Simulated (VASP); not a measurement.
All values below come from PBE GGA with D3 dispersion (Becke-Johnson damping), VASP's PBE PAW potentials (set 64) (plane waves; VASP).

Input for VASP

POSCAR:
```
Ir slab of MoTe2/Ir
1
    7.0400000000     0.0000000000     0.0000000000
   -3.5200000000     6.0968190000     0.0000000000
    0.0000000000     0.0000000000    21.6510750000
Ir
28
Direct
  0.0000000000   0.0000000000   0.3464030000
  0.2380950000   0.0476190000   0.4488010000
  0.1904760000   0.2380950000   0.5511990000
  0.0000000000   0.0000000000   0.6535970000
  0.1428570000   0.4285710000   0.3464030000
  0.3809520000   0.4761900000   0.4488010000
  0.3333330000   0.6666670000   0.5511990000
  0.1428570000   0.4285710000   0.6535970000
  0.2857140000   0.8571430000   0.3464030000
  0.5238100000   0.9047620000   0.4488010000
  0.4761900000   0.0952380000   0.5511990000
  0.2857140000   0.8571430000   0.6535970000
  0.4285710000   0.2857140000   0.3464030000
  0.6666670000   0.3333330000   0.4488010000
  0.6190480000   0.5238100000   0.5511990000
  0.4285710000   0.2857140000   0.6535970000
  0.5714290000   0.7142860000   0.3464030000
  0.8095240000   0.7619050000   0.4488010000
  0.7619050000   0.9523810000   0.5511990000
  0.5714290000   0.7142860000   0.6535970000
  0.7142860000   0.1428570000   0.3464030000
  0.9523810000   0.1904760000   0.4488010000
  0.9047620000   0.3809520000   0.5511990000
  0.7142860000   0.1428570000   0.6535970000
  0.8571430000   0.5714290000   0.3464030000
  0.0952380000   0.6190480000   0.4488010000
  0.0476190000   0.8095240000   0.5511990000
  0.8571430000   0.5714290000   0.6535970000
```

### KPOINTS
```
kpoints
0
gamma
  4 4 1
```

INCAR:
```
SYSTEM=Ir slab of MoTe2/Ir
PREC=Normal; ENCUT=350; LREAL=Auto
LASPH=T; SYMPREC=1E-4
EDIFF=1E-5; NELM=100; NELMIN=4
ALGO=Normal; LMAXMIX=6
ISMEAR=1; SIGMA=0.1
GGA=PE; IVDW=12
IBRION=2; NSW=70; ISIF=2
EDIFFG=-0.03
LWAVE=T; LCHARG=F
DIPOL=0.5 0.5 0.5
LDIPOL=T; IDIPOL=3
```

POTCAR, in this order: Ir (PBE.64 set). Program: vasp_std.

What VASP printed:

**OSZICAR**
```
       N       E                     dE             d eps       ncg     rms          rms(c)
DAV:   1     0.209111524472E+04    0.20911E+04   -0.86487E+04  1216   0.109E+03
DAV:   2    -0.301347768804E+02   -0.21213E+04   -0.19986E+04  1229   0.411E+02
DAV:   3    -0.233557653714E+03   -0.20342E+03   -0.18843E+03  1608   0.112E+02
DAV:   4    -0.249392089230E+03   -0.15834E+02   -0.14798E+02  1712   0.291E+01
DAV:   5    -0.250173887829E+03   -0.78180E+00   -0.74894E+00  1824   0.496E+00    0.790E+01
DAV:   6    -0.239091995644E+03    0.11082E+02   -0.32244E+01  1664   0.245E+01    0.401E+01
DAV:   7    -0.292548338879E+03   -0.53456E+02   -0.18802E+02  2096   0.777E+01    0.705E+01
DAV:   8    -0.239224915609E+03    0.53323E+02   -0.78284E+01  2201   0.461E+01    0.200E+01
DAV:   9    -0.234841890959E+03    0.43830E+01   -0.23976E+01  2008   0.238E+01    0.677E+00
DAV:  10    -0.234981089329E+03   -0.13920E+00   -0.33383E+00  1705   0.632E+00    0.382E+00
DAV:  11    -0.234866647473E+03    0.11444E+00   -0.32610E-01  2000   0.297E+00    0.168E+00
DAV:  12    -0.234865978302E+03    0.66917E-03   -0.70621E-02  1353   0.785E-01    0.104E+00
DAV:  13    -0.234864505573E+03    0.14727E-02   -0.67214E-03  1600   0.227E-01    0.881E-01
DAV:  14    -0.234861029761E+03    0.34758E-02   -0.58826E-03  1889   0.397E-01    0.348E-01
DAV:  15    -0.234860913313E+03    0.11645E-03   -0.44477E-04  1497   0.692E-02    0.291E-01
DAV:  16    -0.234860748646E+03    0.16467E-03   -0.17248E-04  1953   0.561E-02    0.111E-01
DAV:  17    -0.234860743675E+03    0.49705E-05   -0.63745E-05  1418   0.237E-02
   1 F= -.25063337E+03 E0= -.25063435E+03  d E =-.250633E+03
       N       E                     dE             d eps       ncg     rms          rms(c)
DAV:   1    -0.234861841335E+03   -0.10927E-02   -0.14394E+00  1236   0.252E+00    0.211E-01
DAV:   2    -0.234866406446E+03   -0.45651E-02   -0.26046E-02  1776   0.680E-01    0.612E-01
DAV:   3    -0.234863700127E+03    0.27063E-02   -0.60796E-03  1777   0.521E-01    0.226E-01
DAV:   4    -0.234863744197E+03   -0.44071E-04   -0.37740E-04  1528   0.671E-02    0.231E-01
DAV:   5    -0.234863915648E+03   -0.17145E-03   -0.15494E-04  1730   0.718E-02    0.229E-01
DAV:   6    -0.234863619063E+03    0.29658E-03   -0.61022E-04  1992   0.119E-01    0.511E-02
DAV:   7    -0.234863626977E+03   -0.79138E-05   -0.71275E-05  1329   0.276E-02
   2 F= -.25063609E+03 E0= -.25063873E+03  d E =-.271141E-02
```

File OUTCAR:
```
------------------------ aborting loop because EDIFF is reached ----------------------------------------
 Edisp (eV)  -15.77246
  FORCE on cell =-STRESS in cart. coord.  units (eV):
  Direction    XX          YY          ZZ          XY          YZ          ZX
  --------------------------------------------------------------------------------------
  Total      21.60649    21.60649    -0.89919     0.00000     0.00000     0.00000
  in kB      37.25112    37.25112    -1.55026     0.00000     0.00000     0.00000
  external pressure =       24.32 kB  Pullay stress =        0.00 kB
  volume of cell :      929.30
      direct lattice vectors                 reciprocal lattice vectors
     7.040000000  0.000000000  0.000000000     0.142045455  0.082009979  0.000000000
    -3.520000000  6.096819000  0.000000000     0.000000000  0.164019959  0.000000000
     0.000000000  0.000000000 21.651075000     0.000000000  0.000000000  0.046187083
 POSITION                                       TOTAL-FORCE (eV/Angst)
 -----------------------------------------------------------------------------------
     -3.52000      6.09682      7.50206         0.000000      0.000000     -0.010453
      1.50857      0.29032      9.71271        -0.000000     -0.000000      0.024169
      0.50286      1.45162     11.93837        -0.000000      0.000000     -0.024169
      7.04000      0.00000     14.14902        -0.000000     -0.000000      0.010453
     -0.50286      2.61292      7.50206         0.000000      0.000000     -0.010453
      1.00571      2.90324      9.71271         0.000000     -0.000000      0.024169
     -0.00000      4.06455     11.93837        -0.000000      0.000000     -0.024169
     -0.50286      2.61292     14.14902        -0.000000      0.000000      0.010453
     -1.00572      5.22585      7.50206        -0.000000      0.000000     -0.010453
      0.50286      5.51617      9.71271         0.000000     -0.000000      0.024169
      3.01714      0.58065     11.93837        -0.000000      0.000000     -0.024169
     -1.00572      5.22585     14.14902        -0.000000      0.000000      0.010453
      2.01143      1.74195      7.50206         0.000000     -0.000000     -0.010453
      3.52000      2.03227      9.71271         0.000000     -0.000000      0.024169
      2.51429      3.19357     11.93837        -0.000000      0.000000     -0.024169
      2.01143      1.74195     14.14902         0.000000     -0.000000      0.010453
      1.50857      4.35487      7.50206         0.000000      0.000000     -0.010453
      3.01714      4.64520      9.71271         0.000000     -0.000000      0.024169
      2.01143      5.80649     11.93837         0.000000      0.000000     -0.024169
      1.50857      4.35487     14.14902        -0.000000      0.000000      0.010453
      4.52572      0.87097      7.50206        -0.000000      0.000000     -0.010453
      6.03429      1.16130      9.71271         0.000000     -0.000000      0.024169
      5.02857      2.32260     11.93837        -0.000000      0.000000     -0.024169
      4.52572      0.87097     14.14902         0.000000      0.000000      0.010453
      4.02286      3.48390      7.50206         0.000000     -0.000000     -0.010453
     -1.50857      3.77422      9.71271         0.000000     -0.000000      0.024169
     -2.51429      4.93552     11.93837         0.000000      0.000000     -0.024169
      4.02286      3.48390     14.14902        -0.000000     -0.000000      0.010453
 -----------------------------------------------------------------------------------
    total drift:                               -0.000000      0.000000     -0.000000
  FREE ENERGIE OF THE ION-ELECTRON SYSTEM (eV)
  ---------------------------------------------------
  free  energy   TOTEN  =      -250.6360853439 eV

  energy  without entropy=     -250.6440097937  energy(sigma->0) =     -250.63872683

 reached required accuracy - stopping structural energy minimisation
```
(Selected blocks of OUTCAR.)

### CONTCAR
```
Ir slab of MoTe2/Ir
   1.00000000000000
     7.0400000000000000    0.0000000000000000    0.0000000000000000
    -3.5200000000000000    6.0968190000000000    0.0000000000000000
     0.0000000000000000    0.0000000000000000   21.6510749999999987
  Ir
    28
Direct
     0.0000000000000000    1.0000000000000000    0.3464981306792417
     0.2380950000000013    0.0476189999999974    0.4486015953748567
     0.1904759999999968    0.2380950000000013    0.5513984046251433
     1.0000000000000000    0.0000000000000000    0.6535018693207583
     0.1428569999999993    0.4285709999999980    0.3464981306792417
     0.3809520000000006    0.4761900000000026    0.4486015953748567
     0.3333330000000032    0.6666669999999968    0.5513984046251433
     0.1428569999999993    0.4285709999999980    0.6535018693207583
     0.2857139999999987    0.8571430000000007    0.3464981306792417
     0.5238099999999974    0.9047619999999981    0.4486015953748567
     0.4761900000000026    0.0952380000000019    0.5513984046251433
     0.2857139999999987    0.8571430000000007    0.6535018693207583
     0.4285709999999980    0.2857139999999987    0.3464981306792417
     0.6666669999999968    0.3333330000000032    0.4486015953748567
     0.6190479999999994    0.5238099999999974    0.5513984046251433
     0.4285709999999980    0.2857139999999987    0.6535018693207583
     0.5714290000000020    0.7142860000000013    0.3464981306792417
     0.8095240000000032    0.7619049999999987    0.4486015953748567
     0.7619049999999987    0.9523810000000026    0.5513984046251433
     0.5714290000000020    0.7142860000000013    0.6535018693207583
     0.7142860000000013    0.1428569999999993    0.3464981306792417
     0.9523810000000026    0.1904759999999968    0.4486015953748567
     0.9047619999999981    0.3809520000000006    0.5513984046251433
     0.7142860000000013    0.1428569999999993    0.6535018693207583
     0.8571430000000007    0.5714290000000020    0.3464981306792417
     0.0952380000000019    0.6190479999999994    0.4486015953748567
     0.0476189999999974    0.8095240000000032    0.5513984046251433
     0.8571430000000007    0.5714290000000020    0.6535018693207583
```

The cell is a thin slab with vacuum, built from Ir (fcc) and squeezed in-plane to fit the common cell of a MoTe2/Ir contact. Only the atoms were relaxed, with the cell held fixed, so the in-plane stress remains and the energy is that of a strained slab, not of a slab at iridium's own lattice constant.
